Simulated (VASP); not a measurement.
# SiC with r2SCAN + rVV10: from relaxation to properties, part 3 of 5

Aim: relax SiC with r2SCAN + rVV10, compute its properties on that cell and hold them against experiment. Left out of this account: 1 further run (core levels: core levels are not valid at this level). The start is a computed cell from the Materials Project.

VASP 6.6.1; r2SCAN with rVV10; plane waves and PAW (Si, C).

So far, gap on the k-mesh (eV): step 2 (full relaxation (r2SCAN + rVV10)) 2.58. The relaxed cell has a = 3.074, c = 10.065 Å (conventional setting).

### 4. Bands along the symmetry lines (r2SCAN + rVV10)

The mesh alone shows little of the dispersion and can miss band extrema, so KPOINTS_OPT adds a path through the symmetry points after the self-consistent cycle.

Contents of INCAR:

```
SYSTEM = SiC
PREC = Accurate
ENCUT = 520
EDIFF = 1E-06
NELM = 100
ISMEAR = 0
SIGMA = 0.05
LREAL = .FALSE.
ALGO = Normal
METAGGA = R2SCAN
LUSE_VDW = .TRUE.
IVDW_NL = 2
BPARAM = 11.95
CPARAM = 0.0093
LASPH = .TRUE.
NBANDS = 36
LORBIT = 11
LWAVE = .FALSE.
LCHARG = .FALSE.
KPAR = 4
```

Contents of POSCAR:

```
SiC
1.0
    3.0741172103      0.0000000000      0.0000000000
   -1.5370586051      2.6622635983      0.0000000000
    0.0000000000      0.0000000000     10.0654048492
Si C
4 4
Direct
    0.6666666700      0.3333333300      0.9378399627
    0.3333333300      0.6666666700      0.4378399627
    0.0000000000      0.0000000000      0.6878876851
    0.0000000000      0.0000000000      0.1878876851
    0.6666666700      0.3333333300      0.7498034696
    0.3333333300      0.6666666700      0.2498034696
    0.0000000000      0.0000000000      0.5004678826
    0.0000000000      0.0000000000      0.0004678826
```

Contents of KPOINTS:

```
Automatic mesh
0
Gamma
8 8 3
0 0 0
```

Contents of KPOINTS_OPT:

```
Line mode
12
Line-mode
Reciprocal
  0.00000000   0.00000000   0.00000000 GAMMA
  0.50000000   0.00000000   0.00000000 M

  0.50000000   0.00000000   0.00000000 M
  0.33333333   0.33333333   0.00000000 K

  0.33333333   0.33333333   0.00000000 K
  0.00000000   0.00000000   0.00000000 GAMMA

  0.00000000   0.00000000   0.00000000 GAMMA
  0.00000000   0.00000000   0.50000000 A

  0.00000000   0.00000000   0.50000000 A
  0.50000000   0.00000000   0.50000000 L

  0.50000000   0.00000000   0.50000000 L
  0.33333333   0.33333333   0.50000000 H

  0.33333333   0.33333333   0.50000000 H
  0.00000000   0.00000000   0.50000000 A

  0.50000000   0.00000000   0.50000000 L
  0.50000000   0.00000000   0.00000000 M

  0.33333333   0.33333333   0.00000000 K
  0.33333333   0.33333333   0.50000000 H
```

The projector-augmented-wave data sets are Si and C (PBE family, release 64).

On the command line:

```
mpirun -np 4 vasp_std
```

The log of the run:

```text
[banner, memory and clock lines left out]
running    4 mpi-ranks, on    1 nodes
 distrk:  each k-point on    1 cores,    4 groups
 distr:  one band on    1 cores,    1 groups

 POSCAR found type information on POSCAR SiC
 POSCAR found :  2 types and       8 ions
 [... a notice as in an earlier step ...]

 [... a notice as in an earlier step ...]

 LDA part: xc-table for (None), standard interpolation
 POSCAR, INCAR and KPOINTS ok, starting setup
 FFT: planning ... GRIDC
 FFT: planning ... GRID_SOFT
 FFT: planning ... GRID
 WAVECAR not read
 entering main loop
       N       E                     dE             d eps       ncg     rms          rms(c)
Total rVV10 correction in eV:      0.2932533    37.6579475
Total rVV10 correction in eV:      0.2932533    37.6579475
Total rVV10 correction in eV:      0.2932533    37.6579475
Total rVV10 correction in eV:      0.2932533    37.6579475
DAV:   1     0.361034058819E+02    0.36103E+02   -0.14343E+04  1440   0.833E+02
DAV:   2    -0.832355894334E+02   -0.11934E+03   -0.11046E+03  1792   0.163E+02
DAV:   3    -0.888458937589E+02   -0.56103E+01   -0.55536E+01  1804   0.297E+01
DAV:   4    -0.888880522322E+02   -0.42158E-01   -0.42127E-01  1720   0.312E+00
DAV:   5    -0.888883689549E+02   -0.31672E-03   -0.31670E-03  1752   0.267E-01    0.185E+01
Total rVV10 correction in eV:      0.3527390    37.6579475
Total rVV10 correction in eV:      0.3527390    37.6579475
Total rVV10 correction in eV:      0.3527390    37.6579475
Total rVV10 correction in eV:      0.3527390    37.6579475
DAV:   6    -0.767026693890E+02    0.12186E+02   -0.90262E+00  1704   0.129E+01    0.106E+01
Total rVV10 correction in eV:      0.3879828    37.6579475
Total rVV10 correction in eV:      0.3879828    37.6579475
Total rVV10 correction in eV:      0.3879828    37.6579475
Total rVV10 correction in eV:      0.3879828    37.6579475
DAV:   7    -0.768539110662E+02   -0.15124E+00   -0.24586E+00  1820   0.612E+00    0.459E+00
Total rVV10 correction in eV:      0.4066975    37.6579476
Total rVV10 correction in eV:      0.4066975    37.6579476
Total rVV10 correction in eV:      0.4066975    37.6579476
Total rVV10 correction in eV:      0.4066975    37.6579476
DAV:   8    -0.768828195035E+02   -0.28908E-01   -0.41435E-02  1652   0.114E+00    0.978E-01
Total rVV10 correction in eV:      0.4180935    37.6579476
Total rVV10 correction in eV:      0.4180935    37.6579476
Total rVV10 correction in eV:      0.4180935    37.6579476
Total rVV10 correction in eV:      0.4180935    37.6579476
DAV:   9    -0.768846500244E+02   -0.18305E-02   -0.11229E-02  1772   0.506E-01    0.209E-01
Total rVV10 correction in eV:      0.4187349    37.6579476
Total rVV10 correction in eV:      0.4187349    37.6579476
Total rVV10 correction in eV:      0.4187349    37.6579476
Total rVV10 correction in eV:      0.4187349    37.6579476
DAV:  10    -0.768849636237E+02   -0.31360E-03   -0.85053E-04  1736   0.120E-01    0.805E-02
Total rVV10 correction in eV:      0.4195711    37.6579476
Total rVV10 correction in eV:      0.4195711    37.6579476
Total rVV10 correction in eV:      0.4195711    37.6579476
Total rVV10 correction in eV:      0.4195711    37.6579476
DAV:  11    -0.768850015744E+02   -0.37951E-04   -0.71765E-05  1644   0.523E-02    0.267E-02
Total rVV10 correction in eV:      0.4195707    37.6579476
Total rVV10 correction in eV:      0.4195707    37.6579476
Total rVV10 correction in eV:      0.4195707    37.6579476
Total rVV10 correction in eV:      0.4195707    37.6579476
DAV:  12    -0.768849978977E+02    0.36767E-05   -0.98790E-06  1708   0.131E-02    0.736E-03
Total rVV10 correction in eV:      0.4195521    37.6579476
Total rVV10 correction in eV:      0.4195521    37.6579476
Total rVV10 correction in eV:      0.4195521    37.6579476
Total rVV10 correction in eV:      0.4195521    37.6579476
DAV:  13    -0.768849981190E+02   -0.22131E-06   -0.33843E-07   944   0.271E-03
Total rVV10 correction in eV:      0.4195493    37.6579476
Total rVV10 correction in eV:      0.4195493    37.6579476
Total rVV10 correction in eV:      0.4195493    37.6579476
Total rVV10 correction in eV:      0.4195493    37.6579476
Total rVV10 correction in eV:      0.4195505    37.6579476
Total rVV10 correction in eV:      0.4195505    37.6579476
Total rVV10 correction in eV:      0.4195505    37.6579476
Total rVV10 correction in eV:      0.4195505    37.6579476
   1 F= -.76884998E+02 E0= -.76884998E+02  d E =-.485199E-18
 Start KPOINTS_OPT (optional k-point list driver)
k-point batch [1-20\108]
       N       E                     dE             ncg
DAV:   1     0.360968333913E+04   -0.13766E+05     1440
DAV:   2     0.135963470467E+04   -0.22500E+04     1768
DAV:   3     0.125347803952E+04   -0.10616E+03     1820
DAV:   4     0.125271122164E+04   -0.76682E+00     1776
DAV:   5     0.125270527444E+04   -0.59472E-02     1776
DAV:   6     0.125270521003E+04   -0.64419E-04     1808
DAV:   7     0.125270520930E+04   -0.72284E-06     1496
[...]
k-point batch [101-108\108]
       N       E                     dE             ncg
DAV:   1     0.167827257495E+05   -0.10067E+05      576
DAV:   2     0.159899813648E+05   -0.79274E+03      704
DAV:   3     0.159600570394E+05   -0.29924E+02      824
DAV:   4     0.159598547498E+05   -0.20229E+00      692
DAV:   5     0.159598531820E+05   -0.15679E-02      732
DAV:   6     0.159598531653E+05   -0.16630E-04      724
DAV:   7     0.159598531652E+05   -0.17293E-06      620
```

It took 1.7 min on 4 MPI ranks of Intel Xeon 6975P-C (Granite Rapids), shared host; peak memory 1.6 GiB; 6.7 min of CPU time.

OUTCAR, selected parts (step 4):

```text
 Found     20 irreducible k-points:

   k-points           NKPTS =     20   k-points in BZ     NKDIM =     20   number of bands    NBANDS=     36

   NELECT =      32.0000    total number of electrons

 E-fermi :   8.3982

 k-point     1 :       0.0000    0.0000    0.0000
  band No.  band energies     occupation
    ...
     12       7.4928      2.00000
     13       7.4928      2.00000
     14       8.0538      2.00000
     15       8.1065      2.00000
     16       8.1065      2.00000
     17      13.7839      0.00000
     18      14.3772      0.00000
     19      15.0128      0.00000
     20      15.0284      0.00000
     21      15.6261      0.00000
    ...

 k-point     2 :       0.1250    0.0000    0.0000
  band No.  band energies     occupation
    ...
     12       7.0310      2.00000
     13       7.1162      2.00000
     14       7.1180      2.00000
     15       7.8620      2.00000
     16       7.9699      2.00000
     17      13.8904      0.00000
     18      14.5970      0.00000
     19      14.6832      0.00000
     20      15.3858      0.00000
     21      15.6681      0.00000
    ...

  Total       -0.0007168     -0.0007168     -0.0001341     -0.0000000      0.0000000      0.0000000
  in kB       -0.0139420     -0.0139420     -0.0026075     -0.0000000      0.0000000      0.0000000
  external PRESSURE =      -0.0101638 kB  Pullay stress =       0.0000000 kB

 POSITION                                       TOTAL-FORCE (eV/Angst)
 -----------------------------------------------------------------------------------
      1.53706      0.88742      9.43974         0.000000      0.000000     -0.000509
     -0.00000      1.77484      4.40704         0.000000      0.000000     -0.000509
      0.00000      0.00000      6.92387         0.000000     -0.000000      0.000106
      0.00000      0.00000      1.89117        -0.000000      0.000000      0.000106
      1.53706      0.88742      7.54708         0.000000     -0.000000     -0.000111
     -0.00000      1.77484      2.51437         0.000000      0.000000     -0.000111
      0.00000      0.00000      5.03741         0.000000     -0.000000      0.000514
      0.00000      0.00000      0.00471        -0.000000      0.000000      0.000514
 -----------------------------------------------------------------------------------
    total drift:                                0.000000      0.000000     -0.000704

  FREE ENERGIE OF THE ION-ELECTRON SYSTEM (eV)
  ---------------------------------------------------
  free  energy   TOTEN  =       -76.8849981190 eV

  energy  without entropy=      -76.8849981190  energy(sigma->0) =      -76.88499812

[... 10 parts as in an earlier step ...]

[... 4 further parts left out ...]
```

This step gave:

```
electronic steps                  : 13
bands                             : 36
Fermi energy                      : 8.398 eV
pressure                          : -0.001016 GPa
least gap on mesh and path        : 2.577 eV
least direct gap on mesh and path : 3.758 eV
```

The electronic bands at the labelled points (eV, zero at the valence-band top; v1 is the highest filled band, c1 the lowest empty one):

```
          point     v4     v3     v2     v1    c1    c2    c3    c4
              Γ  -0.61  -0.05   0.00   0.00  5.68  6.27  6.91  6.92
0.55 of the way  -1.87  -1.83  -1.02  -0.67  3.99  4.43  5.42  6.46
              M  -2.48  -2.34  -1.65  -1.18  2.58  2.74  4.71  5.27
0.55 of the way  -3.32  -2.89  -2.08  -1.91  3.64  4.57  5.09  6.68
              K  -4.15  -2.98  -2.98  -1.76  4.40  4.40  5.71  6.10
0.45 of the way  -2.55  -2.48  -1.92  -1.17  4.89  5.35  5.65  7.00
              Γ  -0.61  -0.05   0.00   0.00  5.68  6.27  6.91  6.92
0.45 of the way  -0.46  -0.43  -0.05  -0.05  5.72  6.14  7.08  7.15
              A  -0.22  -0.22  -0.22  -0.22  5.89  5.89  7.38  7.38
0.45 of the way  -1.28  -1.28  -0.86  -0.86  4.67  4.67  6.31  6.31
              L  -2.59  -2.59  -1.63  -1.63  3.02  3.02  4.68  4.68
0.45 of the way  -3.30  -3.30  -2.09  -2.09  3.90  3.90  5.80  5.80
              H  -2.87  -2.87  -2.57  -2.57  3.64  3.64  7.27  7.27
0.55 of the way  -1.94  -1.94  -1.02  -1.02  5.56  5.56  6.14  6.14
              A  -0.22  -0.22  -0.22  -0.22  5.89  5.89  7.38  7.38
      jump to L  -2.59  -2.59  -1.63  -1.63  3.02  3.02  4.68  4.68
0.55 of the way  -2.56  -2.10  -1.91  -1.28  2.79  2.84  4.51  5.30
              M  -2.48  -2.34  -1.65  -1.18  2.58  2.74  4.71  5.27
      jump to K  -4.15  -2.98  -2.98  -1.76  4.40  4.40  5.71  6.10
0.45 of the way  -3.78  -2.79  -2.79  -2.03  4.01  4.01  6.08  6.65
              H  -2.87  -2.87  -2.57  -2.57  3.64  3.64  7.27  7.27
```

Of the projections kept (Si, C), the largest for each band there; the rest of the weight can lie on other orbitals:

```csv
point,v4,v3,v2,v1,c1,c2,c3,c4
Γ,C 0.79,C 0.89,C 0.90,C 0.90,Si 0.59,Si 0.64,C 0.74,Si 0.64
M,C 0.63,C 0.66,C 0.68,C 0.72,C 0.55,Si 0.68,Si 0.80,Si 0.69
K,C 0.56,C 0.59,C 0.59,C 0.66,C 0.61,C 0.61,Si 0.69,Si 0.53
Γ,C 0.79,C 0.89,C 0.90,C 0.90,Si 0.59,Si 0.64,C 0.74,Si 0.64
A,C 0.86,C 0.86,C 0.86,C 0.86,Si 0.61,Si 0.61,Si 0.52,Si 0.52
L,C 0.63,C 0.63,C 0.69,C 0.69,Si 0.56,Si 0.56,Si 0.60,Si 0.60
```

The path finds the gap of the mesh within 0.02 eV, so the mesh comes close to both band edges.

### 5. Density of states (r2SCAN + rVV10)

Here the states are counted by energy and projected on the atoms. The mesh is finer than in the run before.

Changes to INCAR since step 4:

```diff
@@ -5,3 +5,3 @@
 NELM = 100
-ISMEAR = 0
+ISMEAR = -5
 SIGMA = 0.05
@@ -20 +20,2 @@
 KPAR = 4
+NEDOS = 2001
```

POSCAR is that of step 4.

Contents of KPOINTS:

```
Automatic mesh
0
Gamma
12 12 4
0 0 0
```

On the command line:

```
mpirun -np 4 vasp_std
```

The log of the run:

```text
[... set-up lines as in an earlier step ...]
 entering main loop
       N       E                     dE             d eps       ncg     rms          rms(c)
Total rVV10 correction in eV:      0.2932533    37.6579475
Total rVV10 correction in eV:      0.2932533    37.6579475
Total rVV10 correction in eV:      0.2932533    37.6579475
Total rVV10 correction in eV:      0.2932533    37.6579475
DAV:   1     0.358023423343E+02    0.35802E+02   -0.14281E+04  4104   0.833E+02
DAV:   2    -0.830951693108E+02   -0.11890E+03   -0.11078E+03  5120   0.163E+02
DAV:   3    -0.888446857011E+02   -0.57495E+01   -0.56898E+01  5232   0.300E+01
DAV:   4    -0.888885822832E+02   -0.43897E-01   -0.43870E-01  4884   0.314E+00
DAV:   5    -0.888889110361E+02   -0.32875E-03   -0.32874E-03  4920   0.269E-01    0.185E+01
Total rVV10 correction in eV:      0.3527338    37.6579475
Total rVV10 correction in eV:      0.3527338    37.6579475
Total rVV10 correction in eV:      0.3527338    37.6579475
Total rVV10 correction in eV:      0.3527338    37.6579475
DAV:   6    -0.767045298085E+02    0.12184E+02   -0.90194E+00  4812   0.129E+01    0.106E+01
Total rVV10 correction in eV:      0.3879492    37.6579475
Total rVV10 correction in eV:      0.3879492    37.6579475
Total rVV10 correction in eV:      0.3879492    37.6579475
Total rVV10 correction in eV:      0.3879492    37.6579475
DAV:   7    -0.768559950714E+02   -0.15147E+00   -0.24574E+00  5196   0.612E+00    0.459E+00
Total rVV10 correction in eV:      0.4066338    37.6579476
Total rVV10 correction in eV:      0.4066338    37.6579476
Total rVV10 correction in eV:      0.4066338    37.6579476
Total rVV10 correction in eV:      0.4066338    37.6579476
DAV:   8    -0.768848871742E+02   -0.28892E-01   -0.41304E-02  4660   0.114E+00    0.980E-01
Total rVV10 correction in eV:      0.4180495    37.6579476
Total rVV10 correction in eV:      0.4180495    37.6579476
Total rVV10 correction in eV:      0.4180495    37.6579476
Total rVV10 correction in eV:      0.4180495    37.6579476
DAV:   9    -0.768867130431E+02   -0.18259E-02   -0.11266E-02  5036   0.506E-01    0.209E-01
Total rVV10 correction in eV:      0.4186843    37.6579476
Total rVV10 correction in eV:      0.4186843    37.6579476
Total rVV10 correction in eV:      0.4186843    37.6579476
Total rVV10 correction in eV:      0.4186843    37.6579476
DAV:  10    -0.768870255978E+02   -0.31255E-03   -0.84950E-04  4880   0.120E-01    0.806E-02
Total rVV10 correction in eV:      0.4195210    37.6579476
Total rVV10 correction in eV:      0.4195210    37.6579476
Total rVV10 correction in eV:      0.4195210    37.6579476
Total rVV10 correction in eV:      0.4195210    37.6579476
DAV:  11    -0.768870640593E+02   -0.38462E-04   -0.71682E-05  4664   0.523E-02    0.267E-02
Total rVV10 correction in eV:      0.4195216    37.6579476
Total rVV10 correction in eV:      0.4195216    37.6579476
Total rVV10 correction in eV:      0.4195216    37.6579476
Total rVV10 correction in eV:      0.4195216    37.6579476
DAV:  12    -0.768870603562E+02    0.37031E-05   -0.98778E-06  5028   0.131E-02    0.739E-03
Total rVV10 correction in eV:      0.4195030    37.6579476
Total rVV10 correction in eV:      0.4195030    37.6579476
Total rVV10 correction in eV:      0.4195030    37.6579476
Total rVV10 correction in eV:      0.4195030    37.6579476
DAV:  13    -0.768870605781E+02   -0.22185E-06   -0.32919E-07  2600   0.268E-03
Total rVV10 correction in eV:      0.4194998    37.6579476
Total rVV10 correction in eV:      0.4194998    37.6579476
Total rVV10 correction in eV:      0.4194998    37.6579476
Total rVV10 correction in eV:      0.4194998    37.6579476
Total rVV10 correction in eV:      0.4195009    37.6579476
Total rVV10 correction in eV:      0.4195009    37.6579476
Total rVV10 correction in eV:      0.4195009    37.6579476
Total rVV10 correction in eV:      0.4195009    37.6579476
   1 F= -.76887061E+02 E0= -.76887061E+02  d E =0.000000E+00
```

Elapsed: 98 s, on 4 MPI ranks; peak memory 1.8 GiB; 6.4 min of CPU time.

Parts of OUTCAR (step 5):

```text
   k-points           NKPTS =     57   k-points in BZ     NKDIM =     57   number of bands    NBANDS=     36

   NELECT =      32.0000    total number of electrons

 E-fermi :   8.1191

 k-point     1 :       0.0000    0.0000    0.0000
  band No.  band energies     occupation
    ...
     12       7.4924      2.00000
     13       7.4924      2.00000
     14       8.0533      2.00000
     15       8.1061      2.00000
     16       8.1061      2.00000
     17      13.7835      0.00000
     18      14.3769      0.00000
     19      15.0124      0.00000
     20      15.0281      0.00000
     21      15.6260      0.00000
    ...

  Total       -0.0043000     -0.0043000      0.0054901     -0.0000000      0.0000000      0.0000000
  in kB       -0.0836320     -0.0836320      0.1067793     -0.0000000      0.0000000      0.0000000
  external PRESSURE =      -0.0201615 kB  Pullay stress =       0.0000000 kB

 POSITION                                       TOTAL-FORCE (eV/Angst)
 -----------------------------------------------------------------------------------
      1.53706      0.88742      9.43974        -0.000000     -0.000000     -0.001221
     -0.00000      1.77484      4.40704         0.000000     -0.000000     -0.001221
      0.00000      0.00000      6.92387         0.000000     -0.000000     -0.000527
      0.00000      0.00000      1.89117        -0.000000     -0.000000     -0.000527
      1.53706      0.88742      7.54708        -0.000000      0.000000      0.000686
     -0.00000      1.77484      2.51437         0.000000     -0.000000      0.000686
      0.00000      0.00000      5.03741        -0.000000      0.000000      0.001061
      0.00000      0.00000      0.00471         0.000000     -0.000000      0.001061
 -----------------------------------------------------------------------------------
    total drift:                                0.000000      0.000000     -0.000702

  FREE ENERGIE OF THE ION-ELECTRON SYSTEM (eV)
  ---------------------------------------------------
  free  energy   TOTEN  =       -76.8870605781 eV

  energy  without entropy=      -76.8870605781  energy(sigma->0) =      -76.88706058

[... 7 parts as in an earlier step ...]

[... 9 further parts left out ...]
```

This step gave:

```
irreducible k points : 57
free energy (TOTEN)  : -76.8871 eV
Fermi energy         : 8.119 eV
pressure             : -0.002016 GPa
```

The density of states has structure finer than the step of the table below, so its rows give means over 1 eV, whole bins alone (the curve runs from -12.0 to 7.51 eV). Peaks (eV: height): total -11.2: 3.78, -2.9: 4.34, -1.9: 5.70, 6.8: 4.15; C p -7.2: 0.653, -1.9: 2.06, 6.8: 0.362; Si p -11.2: 0.451, -2.9: 0.784, -2.0: 0.968, 6.8: 0.528; Si s -7.7: 0.913, 6.8: 0.428; C s -11.2: 1.64.

States under -12.0 eV and over 7.5 eV are left out. Table of density of states by energy, zero at the valence-band top; means over each step; values in states/eV/cell:

```csv
energy (eV),total,C p,Si p,Si s,C s
-11,1.21,0.00590,0.139,0.0340,0.517
-10,0,0,0,0,0
-9,0.145,0.0247,0.0131,0.0297,0.00286
-8,2.35,0.416,0.167,0.568,0.0691
-7,2.58,0.474,0.208,0.529,0.165
-6,1.68,0.344,0.212,0.177,0.115
-5,2.58,0.611,0.399,0.162,0.101
-4,3.17,0.854,0.535,0.147,0.0827
-3,3.84,1.19,0.683,0.0938,0.0554
-2,4.62,1.64,0.773,0.0583,0.0390
-1,2.60,1.05,0.351,0.0144,0.0123
0,0.428,0.193,0.0373,4.2e-4,5.6e-4
1,0,0,0,0,0
2,0,0,0,0,0
3,0.559,0.0300,0.0525,0.0205,0.0368
4,1.83,0.144,0.174,0.0698,0.0779
5,1.95,0.154,0.208,0.146,0.0709
6,2.83,0.233,0.310,0.281,0.128
7,3.39,0.301,0.407,0.351,0.176
```

The gap on this mesh is 2.58 eV. In the top eV of the valence band the largest shares in the PAW spheres are C p 43 % and Si p 11 %. The rest lies in smaller channels or between the spheres.

[end of part 3 of 5]

[Lines on the potential files, build, host, timing and source positions are cut from VASP's logs without a mark.]

[Logs are printed without paths, hosts, clocks, repeated set-up lines and the standing remarks that a program may print on its own settings, such as how far it seeks lower states.]

[Hosts, paths, dates, database ids (printed as entryN), source tags and the programs' standing remarks are cut or masked in the printed files.]

[A measured line is paired with the nearest computed mode of its activity, which favours agreement.]

[In band tables of VASP the shares of atoms and orbitals are scaled to a sum of 1 inside the atoms' spheres.]
